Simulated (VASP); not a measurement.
Output of a VASP run:

### OUTCAR
```
 ion  position               nearest neighbor table
   1  0.159  0.341  0.659-   5 2.34   6 2.38   8 2.38   7 2.38   6 2.56   8 2.56   7 2.56   2 2.83
                             4 2.83   3 2.83   3 2.83   2 2.83   4 2.83
   2  0.659  0.159  0.341-   6 2.34   5 2.38   7 2.38   8 2.38   5 2.56   7 2.56   8 2.56   1 2.83
                             3 2.83   4 2.83   3 2.83   1 2.83   4 2.83
   3  0.841  0.841  0.841-   7 2.34   6 2.38   8 2.38   5 2.38   6 2.56   8 2.56   5 2.56   2 2.83
                             4 2.83   1 2.83   2 2.83   1 2.83   4 2.83
   4  0.341  0.659  0.159-   8 2.34   7 2.38   5 2.38   6 2.38   5 2.56   7 2.56   6 2.56   1 2.83
                             1 2.83   2 2.83   2 2.83   3 2.83   3 2.83
   5  0.863  0.637  0.363-   1 2.34   2 2.38   4 2.38   3 2.38   2 2.56   4 2.56   3 2.56   8 2.80
                             6 2.80   8 2.80   7 2.80   7 2.80   6 2.80
   6  0.363  0.863  0.637-   2 2.34   1 2.38   3 2.38   4 2.38   1 2.56   3 2.56   4 2.56   8 2.80
                             7 2.80   5 2.80   8 2.80   7 2.80   5 2.80
   7  0.137  0.137  0.137-   3 2.34   2 2.38   4 2.38   1 2.38   2 2.56   4 2.56   1 2.56   5 2.80
                             6 2.80   8 2.80   6 2.80   5 2.80   8 2.80
   8  0.637  0.363  0.863-   4 2.34   3 2.38   1 2.38   2 2.38   1 2.56   3 2.56   2 2.56   7 2.80
                             5 2.80   5 2.80   6 2.80   6 2.80   7 2.80
  LATTYP: Found a simple cubic cell.
 ALAT       =     4.5678936883
 Subroutine PRICEL returns:
 Original cell was already a primitive cell.
 Subroutine GETGRP returns: Found 12 space group operations
The static configuration has the point symmetry C_3 .
 The point group associated with its full space group is T   .
The dynamic configuration has the point symmetry C_3 .
 Subroutine INISYM returns: Found 12 space group operations
 Subroutine IBZKPT returns following result:
 Found     11 irreducible k-points:

 Following reciprocal coordinates:
            Coordinates               Weight
  0.000000  0.000000  0.000000      1.000000
  0.200000  0.000000  0.000000      6.000000
  0.400000  0.000000  0.000000      6.000000
  0.200000  0.200000  0.000000     12.000000
  0.400000  0.200000  0.000000     12.000000
 -0.200000  0.400000  0.000000     12.000000
  0.400000  0.400000  0.000000     12.000000
  0.200000  0.200000  0.200000      8.000000
  0.400000  0.200000  0.200000     24.000000
  0.400000  0.400000  0.200000     24.000000
  0.400000  0.400000  0.400000      8.000000
   k-points           NKPTS =     11   k-points in BZ     NKDIM =     11   number of bands    NBANDS=     43
   number of dos      NEDOS =    301   number of ions     NIONS =      8
   total plane-waves  NPLWV =  46656
   dimension x,y,z NGX =    36 NGY =   36 NGZ =   36
   dimension x,y,z NGXF=    72 NGYF=   72 NGZF=   72
   ions per type =               4   4
   PREC   = accura    normal or accurate (medium, high low for compatibility)
   ISTART =      0    job   : 0-new  1-cont  2-samecut
   ICHARG =      2    charge: 1-file 2-atom 10-const
   ISPIN  =      1    spin polarized calculation?
   LNONCOLLINEAR =      F non collinear calculations
   LSORBIT =      F    spin-orbit coupling
   INIWAV =      1    electr: 0-lowe 1-rand  2-diag
   ENCUT  =  500.0 eV  36.75 Ry    6.06 a.u.   8.33  8.33  8.33*2*pi/ulx,y,z
   NELM   =    100;   NELMIN=  2; NELMDL= -5     # of ELM steps
   EDIFF  = 0.1E-05   stopping-criterion for ELM
   LREAL  =      F    real-space projection
   NLSPLINE    = F    spline interpolate recip. space projectors
   LMAXMIX     =    4 max onsite mixed and CHGCAR
   VOSKOWN=      0    Vosko Wilk Nusair interpolation
   EDIFFG = -.2E-01   stopping-criterion for IOM
   NSW    =     40    number of steps for IOM
   NBLOCK =      1;   KBLOCK =     40    inner block; outer block
   IBRION =      2    ionic relax: 0-MD 1-quasi-New 2-CG
   NFREE  =      1    steps in history (QN), initial steepest desc. (CG)
   ISIF   =      3    stress and relaxation
   ISYM   =      2    0-nonsym 1-usesym 2-fastsym
   TEIN   =    0.0    initial temperature
   TEBEG  =    0.0;   TEEND  =   0.0 temperature during run
   SMASS  =  -3.00    Nose mass-parameter (am)
   PSTRESS=  450.0 pullay stress
   NELECT =      72.0000    total number of electrons
   EFERMI =   0.00;   METHOD = LEGACY
   ISMEAR =     0;   SIGMA  =   0.05  broadening in eV -4-tet -1-fermi 0-gaus
   IALGO  =     38    algorithm
   LDIAG  =      T    sub-space diagonalisation (order eigenvalues)
   IMIX   =      4    mixing-type and parameters
     AMIX     =   0.40;   BMIX     =  1.00
...
```

File OSZICAR:
```
...
DAV:   1    -0.619544908095E+02    0.18478E-01   -0.12609E-02  1000   0.894E-01    0.284E-01
DAV:   2    -0.619538863830E+02    0.60443E-03   -0.47984E-03   997   0.432E-01    0.699E-02
DAV:   3    -0.619538429307E+02    0.43452E-04   -0.22755E-04  1000   0.889E-02    0.201E-02
DAV:   4    -0.619538441663E+02   -0.12356E-05   -0.45290E-05   939   0.252E-02    0.682E-03
DAV:   5    -0.619538445513E+02   -0.38501E-06   -0.34708E-06   942   0.108E-02
   5 F= -.36170467E+02 E0= -.36170465E+02  d E =-.168472E+00
       N       E                     dE             d eps       ncg     rms          rms(c)
DAV:   1    -0.619158703448E+02    0.37974E-01   -0.27887E+00  1155   0.192E+01    0.385E-01
DAV:   2    -0.619311172966E+02   -0.15247E-01   -0.16928E-01   958   0.290E+00    0.163E-01
DAV:   3    -0.619311655927E+02   -0.48296E-04   -0.21434E-03  1273   0.273E-01    0.942E-02
DAV:   4    -0.619311162882E+02    0.49304E-04   -0.30086E-04  1081   0.848E-02    0.355E-02
DAV:   5    -0.619311092567E+02    0.70315E-05   -0.62440E-05  1078   0.521E-02    0.188E-02
DAV:   6    -0.619311095334E+02   -0.27664E-06   -0.26630E-06   779   0.919E-03
   6 F= -.36177689E+02 E0= -.36177685E+02  d E =-.722158E-02
       N       E                     dE             d eps       ncg     rms          rms(c)
DAV:   1    -0.619024870229E+02    0.28622E-01   -0.15091E+00  1155   0.141E+01    0.280E-01
DAV:   2    -0.619107031335E+02   -0.82161E-02   -0.91168E-02   952   0.213E+00    0.121E-01
DAV:   3    -0.619107283474E+02   -0.25214E-04   -0.11584E-03  1273   0.201E-01    0.689E-02
DAV:   4    -0.619107025625E+02    0.25785E-04   -0.16098E-04  1078   0.626E-02    0.273E-02
DAV:   5    -0.619106984582E+02    0.41044E-05   -0.34919E-05  1078   0.390E-02    0.135E-02
DAV:   6    -0.619106987446E+02   -0.28646E-06   -0.14191E-06   632   0.676E-03
   7 F= -.36179281E+02 E0= -.36179276E+02  d E =-.881387E-02
       N       E                     dE             d eps       ncg     rms          rms(c)
DAV:   1    -0.619932228885E+02   -0.82524E-01   -0.20315E-01  1011   0.378E+00    0.107E+00
DAV:   2    -0.619844209645E+02    0.88019E-02   -0.71974E-02  1008   0.168E+00    0.260E-01
DAV:   3    -0.619837064873E+02    0.71448E-03   -0.34558E-03  1011   0.350E-01    0.774E-02
DAV:   4    -0.619836419692E+02    0.64518E-04   -0.67936E-04  1065   0.100E-01    0.265E-02
DAV:   5    -0.619836356051E+02    0.63641E-05   -0.51817E-05  1097   0.405E-02    0.282E-02
DAV:   6    -0.619836334060E+02    0.21991E-05   -0.61633E-06   957   0.138E-02    0.258E-03
DAV:   7    -0.619836331319E+02    0.27414E-06   -0.81688E-07   563   0.461E-03
   8 F= -.36178753E+02 E0= -.36178749E+02  d E =0.527727E-03
       N       E                     dE             d eps       ncg     rms          rms(c)
DAV:   1    -0.619349482040E+02    0.48685E-01   -0.11157E-01  1014   0.280E+00    0.805E-01
DAV:   2    -0.619300815463E+02    0.48667E-02   -0.38812E-02  1011   0.124E+00    0.195E-01
DAV:   3    -0.619297278988E+02    0.35365E-03   -0.18241E-03  1014   0.255E-01    0.576E-02
DAV:   4    -0.619297134117E+02    0.14487E-04   -0.36308E-04  1056   0.740E-02    0.203E-02
DAV:   5    -0.619297136868E+02   -0.27507E-06   -0.25936E-05  1097   0.285E-02    0.217E-02
DAV:   6    -0.619297208338E+02   -0.71471E-05   -0.33698E-06   906   0.102E-02    0.199E-03
DAV:   7    -0.619297209581E+02   -0.12429E-06   -0.41602E-07   542   0.331E-03
   9 F= -.36179354E+02 E0= -.36179349E+02  d E =-.732815E-04
```

File OUTCAR:
```
------------------------ aborting loop because EDIFF is reached ----------------------------------------
  FORCE on cell =-STRESS in cart. coord.  units (eV):
  Direction    XX          YY          ZZ          XY          YZ          ZX
  --------------------------------------------------------------------------------------
  Total       25.7265378     25.7265378     25.7265378     -0.0000000      0.0000000     -0.0000000
  in kB      449.5835813    449.5835813    449.5835813     -0.0000000      0.0000000     -0.0000000
  external PRESSURE =      -0.4164187 kB  Pullay stress =     450.0000000 kB
  volume of cell :       91.68
      direct lattice vectors                 reciprocal lattice vectors
     4.509141128 -0.000000000 -0.000000000     0.221771724 -0.000000000  0.000000000
     0.000000000  4.509141128 -0.000000000     0.000000000  0.221771724 -0.000000000
    -0.000000000  0.000000000  4.509141128     0.000000000  0.000000000  0.221771724
 POSITION                                       TOTAL-FORCE (eV/Angst)
 -----------------------------------------------------------------------------------
      0.71199      1.54258      2.96656         0.009640     -0.009640      0.009640
      2.96656      0.71199      1.54258         0.009640      0.009640     -0.009640
      3.79715      3.79715      3.79715        -0.009640     -0.009640     -0.009640
      1.54258      2.96656      0.71199        -0.009640      0.009640      0.009640
      3.87971      2.88400      1.62514        -0.004523      0.004523     -0.004523
      1.62514      3.87971      2.88400        -0.004523     -0.004523      0.004523
      0.62943      0.62943      0.62943         0.004523      0.004523      0.004523
      2.88400      1.62514      3.87971         0.004523     -0.004523     -0.004523
 -----------------------------------------------------------------------------------
    total drift:                                0.000000      0.000000     -0.000000
  FREE ENERGIE OF THE ION-ELECTRON SYSTEM (eV)
  ---------------------------------------------------
  free  energy   TOTEN  =       -61.9297209581 eV

  energy  without entropy=      -61.9297111190  energy(sigma->0) =      -61.92971604
  enthalpy is  TOTEN    =       -36.1793543799 eV   P V=       25.7503665782

 reached required accuracy - stopping structural energy minimisation
```
(Selected blocks of OUTCAR.)

POSCAR:
```
RuSi
1
    4.5678936883     0.0000000000     0.0000000000
    0.0000000000     4.5678936883     0.0000000000
    0.0000000000     0.0000000000     4.5678936883
Si Ru
4 4
Direct
  0.1587796291   0.3412203709   0.6587796291
  0.6587796291   0.1587796291   0.3412203709
  0.8412203709   0.8412203709   0.8412203709
  0.3412203709   0.6587796291   0.1587796291
  0.8625178378   0.6374821622   0.3625178378
  0.3625178378   0.8625178378   0.6374821622
  0.1374821622   0.1374821622   0.1374821622
  0.6374821622   0.3625178378   0.8625178378
```

Problem. Reconstruct the remaining input files.

Solution. One answer among several that fit: the input of the run itself, PBE GGA, plane waves, VASP's PBE PAW potentials (set 64).

**KPOINTS**
```
Automatic
0
gamma
  5 5 5
0 0 0
```

INCAR:
```
# general
SYSTEM  = RuSi
PREC    = Accurate
ENCUT   = 500
LREAL   = .FALSE.
LASPH   = .TRUE.

# electronic loop
EDIFF   = 1E-6
NELM    = 100
ALGO    = Normal
LMAXMIX = 4

# smearing
ISMEAR  = 0
SIGMA   = 0.05

# functional
GGA     = PE

# ions
IBRION  = 2
NSW     = 40
ISIF    = 3
EDIFFG  = -0.02
PSTRESS = 450

# output
LWAVE   = .FALSE.
LCHARG  = .FALSE.
```

POTCAR, in this order: Si Ru_pv (PBE.64 set). Program: vasp_std.

Energy and stress use the plane-wave basis of the starting cell.

The compound is RuSi in the B20 structure. This run relaxes it under an external pressure of 45 GPa. Symmetry was kept, so distortions that lower it aren't found.
